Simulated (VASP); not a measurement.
# ZrAlCl2 (P-6m2) in VASP: further runs

One crystal, ZrAlCl2, is run at these levels: PBE, vdW-DF; tasks: relaxation of cell and atoms, single point.

Everything below comes from runs of VASP 6.6.1. Logs are shortened: lines on timing, memory, paths and dates and some standing lists are left out, and cuts for length are marked.

## Step 1: The structure

It takes space group P-6m2 (No. 187, hexagonal). Conventional cell: a = 3.296 Å, b = 3.296 Å, c = 12.418 Å, α = 90.00°, β = 90.00°, γ = 120.00°. Around Zr (site symmetry -6m2) lie 6 Cl at 2.59 Å. Al (site symmetry -6m2) is surrounded by 6 Al at 3.30 Å. Cl (site symmetry 3m) is surrounded by 3 Zr at 2.59 Å.

The cell was built by a generator and needn't be a form met in nature.

## Step 2: Relaxation of cell and atoms, PBE

File INCAR:

```
  ALGO = Fast
  EDIFF = 1E-7
  EDIFFG = -0.01
  ENCUT = 600
  GGA = PE
  IBRION = 2
  ISIF = 3
  ISMEAR = 0
  LASPH = T
  LCHARG = F
  LREAL = F
  LWAVE = F
  NELM = 100
  NSW = 40
  PREC = Accurate
  SIGMA = 0.05
```

File KPOINTS:

```
k-points
0
Gamma
  9 9 3
```

File POSCAR:

```
ZrAlCl2
1.0
    3.2963900000      0.0000000000      0.0000000000
   -1.6482000000      2.8547600000      0.0000000000
    0.0000000000      0.0000000000     12.4178200000
Zr Al Cl
1 1 2
Direct
    0.0000000000      0.0000000000      0.0000000000
    0.0000000000      0.0000000000      0.5000000000
    0.3333300000      0.6666700000      0.8580700000
    0.3333300000      0.6666700000      0.1419300000
```

Potentials or basis: VASP PAW PBE potentials, release 64 (Zr_sv, Al, Cl).

Started as:

```bash
$ cat potpaw_PBE.64/Zr_sv/POTCAR potpaw_PBE.64/Al/POTCAR potpaw_PBE.64/Cl/POTCAR > POTCAR
$ mpirun -np 1 vasp_std > vasp.out
```

OUTCAR:

```text
EDIFF = 1E-7
   EDIFFG = -0.01
   ENCUT = 600
   GGA = PE
   IBRION = 2
   ISIF = 3
   ISMEAR = 0
   LASPH = T
   LREAL = F
   NELM = 100
   NSW = 40
   PREC = Accurate

 ion  position               nearest neighbor table
   1  0.000  0.000  0.000-   3 2.59   4 2.59   3 2.59   4 2.59   3 2.59   4 2.59
   2  0.000  0.000  0.500-
   3  0.333  0.667  0.858-   1 2.59   1 2.59   1 2.59
   4  0.333  0.667  0.142-   1 2.59   1 2.59   1 2.59

  LATTYP: Found a hexagonal cell.
 ALAT       =     3.2963900000
 C/A-ratio  =     3.7670967331

  Lattice vectors:

 A1 = (   3.2963900000,   0.0000000000,   0.0000000000)
 A2 = (  -1.6482000000,   2.8547600000,   0.0000000000)
 A3 = (   0.0000000000,   0.0000000000,  12.4178200000)

Analysis of symmetry for initial positions (statically):
=====================================================================
 Subroutine PRICEL returns:
 Original cell was already a primitive cell.

 Routine SETGRP: Setting up the symmetry group for a
 hexagonal supercell.

 Subroutine GETGRP returns: Found  4 space group operations
 (whereof  4 operations were pure point group operations)
 out of a pool of 24 trial point group operations.

The static configuration has the point symmetry C_2v.

Analysis of symmetry for dynamics (positions and initial velocities):
=====================================================================
 Subroutine PRICEL returns:
 Original cell was already a primitive cell.

 Routine SETGRP: Setting up the symmetry group for a
 hexagonal supercell.

 Subroutine GETGRP returns: Found  4 space group operations
 (whereof  4 operations were pure point group operations)
 out of a pool of 24 trial point group operations.

The dynamic configuration has the point symmetry C_2v.

 Subroutine INISYM returns: Found  4 space group operations
 (whereof  4 operations are pure point group operations),
 and found     1 'primitive' translations

----------------------------------------------------------------------------------------

                                     Primitive cell

  volume of cell :     116.8567

  direct lattice vectors                    reciprocal lattice vectors
     3.296390000  0.000000000  0.000000000     0.303362163  0.175146603  0.000000000
    -1.648200000  2.854760000  0.000000000     0.000000000  0.350292144  0.000000000
     0.000000000  0.000000000 12.417820000     0.000000000  0.000000000  0.080529433

  length of vectors
     3.296390000  3.296394682 12.417820000     0.350292641  0.350292144  0.080529433

  position of ions in fractional coordinates (direct lattice)
     0.000000000  0.000000000  0.000000000
     0.000000000  0.000000000  0.500000000
     0.333330000  0.666670000  0.858070000
     0.333330000  0.666670000  0.141930000

  ion indices of the primitive-cell ions
   primitive index   ion index
                 1           1
                 2           2
                 3           3
                 4           4

----------------------------------------------------------------------------------------

 KPOINTS: k-points

Automatic generation of k-mesh.
 Grid dimensions read from file:
 generate k-points for:    9    9    3

 Generating k-lattice:

  Cartesian coordinates                     Fractional coordinates (reciprocal lattice)
     0.033706907  0.019460734  0.000000000     0.111111111  0.000000000  0.000000000
     0.000000000  0.038921349  0.000000000     0.000000000  0.111111111  0.000000000
     0.000000000  0.000000000  0.026843144     0.000000000  0.000000000  0.333333333

  Length of vectors
     0.038921405  0.038921349  0.026843144

  Shift w.r.t. Gamma in fractional coordinates (k-lattice)
[... 44 lines left out ...]
   ISTART =      0    job   : 0-new  1-cont  2-samecut
   ICHARG =      2    charge: 1-file 2-atom 10-const
   ISPIN  =      1    spin polarized calculation?
   LNONCOLLINEAR =      F non collinear calculations
   LSORBIT =      F    spin-orbit coupling
   LASPH  =      T    aspherical Exc in radial PAW
   ENCUT  =  600.0 eV  44.10 Ry    6.64 a.u.   6.58  6.58 24.80*2*pi/ulx,y,z
   NELM   =    100;   NELMIN=  2; NELMDL= -5     # of ELM steps
   EDIFF  = 0.1E-06   stopping-criterion for ELM
   LREAL  =      F    real-space projection
   EDIFFG = -.1E-01   stopping-criterion for IOM
   NSW    =     40    number of steps for IOM
   IBRION =      2    ionic relax: 0-MD 1-quasi-New 2-CG
   NFREE  =      1    steps in history (QN), initial steepest desc. (CG)
   ISIF   =      3    stress and relaxation
   ISYM   =      2    0-nonsym 1-usesym 2-fastsym
   POTIM  = 0.5000    time-step for ionic-motion
   TEBEG  =    0.0;   TEEND  =   0.0 temperature during run
   PSTRESS=    0.0 pullay stress
   NELECT =      29.0000    total number of electrons
   NUPDOWN=      -1.0000    fix difference up-down
   EMIN   =  10.00;   EMAX   =-10.00  energy-range for DOS
   EFERMI =   0.00;   METHOD = LEGACY
   ISMEAR =     0;   SIGMA  =   0.05  broadening in eV -4-tet -1-fermi 0-gaus
   EFERMI_NEDOS =   21; number of points for ismear=-14 and -15
   IALGO  =     68    algorithm
   IMIX   =      4    mixing-type and parameters
     AMIX     =   0.40;   BMIX     =  1.00
     AMIX_MAG =   1.60;   BMIX_MAG =  1.00
  volume/ion in A,a.u.               =      29.21       197.15
  Fermi-wavevector in a.u.,A,eV,Ry     =   1.028781  1.944114 14.400278  1.058391
  Thomas-Fermi vector in A             =   2.162795
   LORBIT       =      0    0 simple, 1 ext, 2 COOP (PROOUT), +10 PAW based schemes
   GGA     = PE    functional components
   LHFCALC =     F    Hartree Fock is set to
   AEXX    =    0.0000 exact exchange contribution
   IVDW    =     0    specifies the selected vdW correction
   LEPSILON=     F    determine dielectric tensor
   LRPA    =     F    only Hartree local field effects (RPA)
 conjugate gradient relaxation of ions
 non-spin polarized calculation
 RMM-DIIS sequential band-by-band and
 Gauss-broadening in eV      SIGMA  =   0.05
  energy-cutoff  :      600.00
  volume of cell :      116.86
 maximum number of plane-waves:      3953
   NGX = 13   NGY = 13   NGZ = 49

--------------------------------------- Ionic step        1  -------------------------------------------

 number of electron      29.0000001 magnetization

 Free energy of the ion-electron system (eV)
  ---------------------------------------------------
  ext. energy  EPLUGINS =         0.00000000
  ---------------------------------------------------
  free energy    TOTEN  =       -19.52172933 eV

  energy without entropy =      -19.52041044  energy(sigma->0) =      -19.52106989

------------------------ aborting loop EDIFF was not reached (unconverged)  ----------------------------

  FORCE on cell =-STRESS in cart. coord.  units (eV):
  Direction    XX          YY          ZZ          XY          YZ          ZX
  --------------------------------------------------------------------------------------
  -------------------------------------------------------------------------------------
  Total        0.0264701      0.0264329      0.0679530     -0.0000322      0.0000000      0.0000000
  in kB        0.3629208      0.3624118      0.9316774     -0.0004419      0.0000000      0.0000000
  external PRESSURE =       0.5523367 kB  Pullay stress =       0.0000000 kB
[... 25 lines left out ...]
--------------------------------------- Ionic step        2  -------------------------------------------

 number of electron      29.0000002 magnetization

------------------------ aborting loop EDIFF was not reached (unconverged)  ----------------------------

  FORCE on cell =-STRESS in cart. coord.  units (eV):
  Direction    XX          YY          ZZ          XY          YZ          ZX
  --------------------------------------------------------------------------------------
  -------------------------------------------------------------------------------------
  Total       -0.0241344     -0.0240418     -0.0504417      0.0000802      0.0000000      0.0000000
  in kB       -0.3304151     -0.3291483     -0.6905798      0.0010982      0.0000000      0.0000000
  external PRESSURE =      -0.4500477 kB  Pullay stress =       0.0000000 kB
[... 25 lines left out ...]
--------------------------------------- Ionic step        3  -------------------------------------------

 number of electron      29.0000002 magnetization

------------------------ aborting loop because EDIFF is reached ----------------------------------------

  FORCE on cell =-STRESS in cart. coord.  units (eV):
  Direction    XX          YY          ZZ          XY          YZ          ZX
  --------------------------------------------------------------------------------------
  -------------------------------------------------------------------------------------
  Total       -0.0211867     -0.0211921     -0.0547715     -0.0000046      0.0000000      0.0000000
  in kB       -0.2900608     -0.2901348     -0.7498612     -0.0000631      0.0000000      0.0000000
  external PRESSURE =      -0.4433523 kB  Pullay stress =       0.0000000 kB
[... 25 lines left out ...]
--------------------------------------- Ionic step        4  -------------------------------------------

 number of electron      29.0000001 magnetization

 Free energy of the ion-electron system (eV)
  ---------------------------------------------------
  ext. energy  EPLUGINS =         0.00000000
  ---------------------------------------------------
  free energy    TOTEN  =       -19.52609143 eV

  energy without entropy =      -19.52478122  energy(sigma->0) =      -19.52543632

 E-fermi :   3.7424     XC(G=0):  -8.0497

 val. band max:        3.7333083240   @ k =   0.3333   0.3333   0.0000
 cond. band min:       3.7958211720   @ k =  -0.2222   0.2222   0.3333
 fundamental gap:      0.0625128480
 Fermi energy:         3.7423935330

 k-point     1 :       0.0000    0.0000    0.0000
  band No.  band energies     occupation
      1     -45.8184      2.00000
      2     -24.1409      2.00000
      3     -23.5486      2.00000
      4     -23.5485      2.00000
      5     -14.1658      2.00000
      6     -13.5682      2.00000
[... 481 lines left out ...]
      5     -13.2412      2.00000
      6     -13.0930      2.00000
[... 10 lines left out ...]
     17       5.8190      0.00000
     18       5.9899      0.00000

 [... further k-points ...]

------------------------ aborting loop because EDIFF is reached ----------------------------------------

  FORCE on cell =-STRESS in cart. coord.  units (eV):
  Direction    XX          YY          ZZ          XY          YZ          ZX
  --------------------------------------------------------------------------------------
  -------------------------------------------------------------------------------------
  Total        0.0031938      0.0031826     -0.0193345     -0.0000097      0.0000000      0.0000000
  in kB        0.0437532      0.0435994     -0.2648727     -0.0001334      0.0000000      0.0000000
  external PRESSURE =      -0.0591734 kB  Pullay stress =       0.0000000 kB
[... 19 lines left out ...]
  FREE ENERGIE OF THE ION-ELECTRON SYSTEM (eV)
  ---------------------------------------------------
  free  energy   TOTEN  =       -19.5260914304 eV

  energy  without entropy=      -19.5247812189  energy(sigma->0) =      -19.52543632

 reached required accuracy - stopping structural energy minimisation
```

Run time: 14 min. Hardware: 1 thread of Intel Xeon 6975P-C (Granite Rapids), shared host; peak memory 0.38 GiB.

What came out:

```
Free energy                            : -19.5261 eV
Relaxed volume                         : 29.24 Å³/atom
Relaxed cell                           : a = 3.297 Å, b = 3.297 Å, c = 12.424 Å, α = 90.00°, β = 90.00°, γ = 120.00°
Space group after relaxing (to 0.05 Å) : P-6m2 (No. 187)
Energy gained by relaxing              : 1.1 meV/atom
Ionic steps                            : 4
Pressure after relaxing                : 0.0 GPa
Band gap on the k mesh                 : none (metal or under the smearing width)
```

Step by step:
```
step  energy change (eV)  largest force (eV/Å)  pressure (GPa)  volume (Å³)
   1              0.0000                0.0156            0.06       116.86
   2             -0.0042                0.0108           -0.05       117.03
   3             -0.0043                0.0113           -0.04       117.03
   4             -0.0044                0.0014           -0.01       116.95
```

Final structure:
```
Zr Al Cl
1.0
     3.29698    0.00000    0.00000
    -1.64849    2.85527    0.00000
     0.00000    0.00000   12.42350
Zr Al Cl
1 1 2
Direct
  0.00000 0.00000 0.00000
  0.00000 0.00000 0.50000
  0.33333 0.66667 0.85804
  0.33333 0.66667 0.14196
```

Caveat: this functional lacks dispersion, which binds the layers, so the pressure and a relaxed spacing across them are unreliable; an odd number of electrons without spin polarisation forces a metal; a magnetic or distorted state may lie lower.

## Step 3: Single point, vdW-DF (atoms moved at random, drawn with an rms of 0.1 Å)

File INCAR:

```
AGGAC = 0.0
ALGO = Normal
EDIFF = 1E-7
ENCUT = 520
GGA = RE
ISIF = 2
ISMEAR = -5
LASPH = True
LCHARG = False
LREAL = False
LUSE_VDW = True
LWAVE = False
NBANDS = 16
NELM = 100
PREC = Accurate
SIGMA = 0.2
```

KPOINTS is that of step 2.

File POSCAR:

```
ZrAlCl2
1.0
    3.2963900000      0.0000000000      0.0000000000
   -1.6482000000      2.8547600000      0.0000000000
    0.0000000000      0.0000000000     12.4178200000
Zr Al Cl
1 1 2
Direct
   -0.0254200000     -0.0265690000      0.0101500000
   -0.0000830000      0.0037830000      0.5053040000
    0.3383440000      0.6847360000      0.8652700000
    0.3525350000      0.6783070000      0.1458980000
```

Potentials or basis: VASP PAW PBE potentials, release 64 (Zr_sv, Al, Cl).

Started as:

```bash
$ cat potpaw_PBE.64/Zr_sv/POTCAR potpaw_PBE.64/Al/POTCAR potpaw_PBE.64/Cl/POTCAR > POTCAR
$ mpirun -np 1 vasp_std > vasp.out
```

OUTCAR:

```text
EDIFF = 1E-7
   ENCUT = 520
   GGA = RE
   ISIF = 2
   ISMEAR = -5
   LASPH = True
   LREAL = False
   NELM = 100
   PREC = Accurate

 ion  position               nearest neighbor table
   1  0.975  0.973  0.010-   4 2.45   3 2.56   4 2.56   3 2.59   4 2.63   3 2.71
   2  1.000  0.004  0.505-
   3  0.338  0.685  0.865-   1 2.56   1 2.59   1 2.71
   4  0.353  0.678  0.146-   1 2.45   1 2.56   1 2.63

  LATTYP: Found a hexagonal cell.
 ALAT       =     3.2963900000
 C/A-ratio  =     3.7670967331

  Lattice vectors:

 A1 = (   3.2963900000,   0.0000000000,   0.0000000000)
 A2 = (  -1.6482000000,   2.8547600000,   0.0000000000)
 A3 = (   0.0000000000,   0.0000000000,  12.4178200000)

Analysis of symmetry for initial positions (statically):
=====================================================================
 Subroutine PRICEL returns:
 Original cell was already a primitive cell.

 Routine SETGRP: Setting up the symmetry group for a
 hexagonal supercell.

 Subroutine GETGRP returns: Found  1 space group operations
 (whereof  1 operations were pure point group operations)
 out of a pool of 24 trial point group operations.

[... 176 lines left out ...]
 fundamental gap:      0.0056682973
 Fermi energy:         3.8141619956

 k-point     1 :       0.0000    0.0000    0.0000
  band No.  band energies     occupation
      1     -45.9702      2.00000
      2     -24.2858      2.00000
      3     -23.7011      2.00000
      4     -23.6890      2.00000
      5     -14.2893      2.00000
      6     -13.5796      2.00000
[... 433 lines left out ...]
      3     -24.1260      2.00000
      4     -23.8735      2.00000
      5     -13.5542      2.00000
      6     -13.1586      2.00000
[... 8 lines left out ...]
     15       4.1104      0.50144
     16       5.4796      0.00000

 [... further k-points ...]

------------------------ aborting loop because EDIFF is reached ----------------------------------------

  FORCE on cell =-STRESS in cart. coord.  units (eV):
  Direction    XX          YY          ZZ          XY          YZ          ZX
  --------------------------------------------------------------------------------------
  -------------------------------------------------------------------------------------
  Total        3.0866622      1.9531279      2.2688456      0.3493389     -0.1612443     -0.7803202
  in kB       42.3200463     26.7785903     31.1072747      4.7896521     -2.2107596    -10.6986718
  external PRESSURE =      33.4019704 kB  Pullay stress =       0.0000000 kB

 VOLUME and BASIS-vectors are now :
 -----------------------------------------------------------------------------
  energy-cutoff  :      520.00
  volume of cell :      116.86
      direct lattice vectors                 reciprocal lattice vectors
     3.296390000  0.000000000  0.000000000     0.303362163  0.175146603  0.000000000
    -1.648200000  2.854760000  0.000000000     0.000000000  0.350292144  0.000000000
     0.000000000  0.000000000 12.417820000     0.000000000  0.000000000  0.080529433

 POSITION                                       TOTAL-FORCE (eV/Angst)
 -----------------------------------------------------------------------------------
      1.60819      2.77891      0.12604         0.720905      1.159896     -1.180649
      3.28988      0.01080      6.27477         0.000044      0.000085      0.002070
     -0.01327      1.95476     10.74477        -0.124451     -0.514710     -0.248075
      0.04411      1.93640      1.81174        -0.596498     -0.645271      1.426654
 -----------------------------------------------------------------------------------
    total drift:                               -0.000067      0.000040      0.000006

  FREE ENERGIE OF THE ION-ELECTRON SYSTEM (eV)
  ---------------------------------------------------
  free  energy   TOTEN  =       -10.5780189243 eV

  energy  without entropy=      -10.5780189243  energy(sigma->0) =      -10.57801892

Total vdW correction in eV:      4.8944072
```

Run time: 5.8 min. Hardware: 1 thread of Intel Xeon 6975P-C (Granite Rapids), shared host; peak memory 0.82 GiB.

What came out:

| Quantity | Value |
| --- | --- |
| Free energy | -10.5780 eV |
| Pressure | 3.3 GPa |
| Largest force | 1.805 eV/Å |

Forces on the atoms (eV/Å):
```
Zr   0.721  1.160 -1.181
Al   0.000  0.000  0.002
Cl  -0.124 -0.515 -0.248
Cl  -0.596 -0.645  1.427
```

Stress tensor (GPa, compression positive):
```
 4.23  0.48 -1.07
 0.48  2.68 -0.22
-1.07 -0.22  3.11
```

Levels at points of the mesh, in eV from the Fermi level:
| k point | band 13 | band 14 | band 15 | band 16 |
| --- | --- | --- | --- | --- |
| (0.00, 0.00, 0.00) | -3.89 | -1.04 | -0.71 | 0.83 |

Caveat: the bands computed are all filled at some k points, so no gap is given; the PAW data sets were made with another functional, which shifts forces and pressure a little.

## Step 4: For comparison

An earlier run on the cell as given: functional PBE; potentials or basis VASP PAW PBE potentials, release 64 (Zr_sv, Al, Cl); cutoff 520 eV; k mesh 9 × 9 × 3; occupations fermi-dirac, width 0.05 eV; no spin polarisation.

* Pressure: 0.0 GPa
* Largest force: 0.012 eV/Å
* Band gap on the k mesh: none (metal or under the smearing width)

## Step 5: Summary

```tsv
task	level	cell	cutoff (eV)	smearing	other keys	gap on the mesh (eV)	pressure (GPa)	largest force (eV/Å)
relaxation of cell and atoms	PBE	relaxed	600	gaussian 0.05 eV	-	none	0.0	-
single point	vdW-DF	atoms moved at random, drawn with an rms of 0.1 Å	520	tetrahedron	ALGO = Normal; ISMEAR = -5; SIGMA = 0.2; NBANDS = 16	-	3.3	1.81
single point	PBE	as given	520	fermi-dirac 0.05 eV	-	none	0.0	0.01
```

Alike in all rows: potentials or basis VASP PAW PBE potentials, release 64 (Zr_sv, Al, Cl); no spin polarisation; k mesh 9 × 9 × 3.

Caveats: this functional lacks dispersion, which binds the layers, so the pressure and a relaxed spacing across them are unreliable (some runs); an odd number of electrons without spin polarisation forces a metal (some runs); a magnetic or distorted state may lie lower (some runs); the bands computed are all filled at some k points, so no gap is given (some runs); the PAW data sets were made with another functional, which shifts forces and pressure a little (some runs).

Absolute energies hang on the potentials; compare differences alone.
